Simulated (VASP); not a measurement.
H interstitial in a 216-atom supercell of C (diamond). Computed with PBE GGA, VASP's PBE PAW potentials (set 64) (plane waves; VASP). Run with PREC = Normal, LREAL = Auto, EDIFF = 1E-5, 400 eV cut-off, 1×1×1 Γ-centred mesh, Gaussian smearing of 0.050 eV, potentials C H.

The supercell is sampled at Γ alone, which is coarse: total energies, pressure and levels can be off, energies of defects by several tenths of an eV.

The cell is small, and no image-charge or alignment corrections are applied, so charged states are rough. Cells without a magnetic element ran without spin where the electron count is even or the host is a metal, so triplet states are missed.

```csv
charge q,"E(defect, q) − E(host) (eV)"
0,2.687
-1,15.378
```

In the host supercell the valence-band maximum lies at 9.679 eV and the gap is 4.12 eV.

Task: With the elements' solids or diatomic molecules as reservoirs (μ(H) = -3.380 eV), what is the formation energy of the neutral defect?

Result: E_f = 2.687 − (-3.380) = 6.07 eV.

Task: Where do the levels between neighbouring charge states lie, counted from the valence-band maximum?

Result: With ε(q/q−1) = E(q−1) − E(q) − E_VBM: ε(0/-1) = 3.01 eV, inside the gap. Further states are not part of this set, so this doesn't settle which are stable.

Runs of the series that failed, ran out of time, didn't relax or are held back are left out.

The neutral defect ran spin-polarised with one unpaired electron, the -1 state without spin.
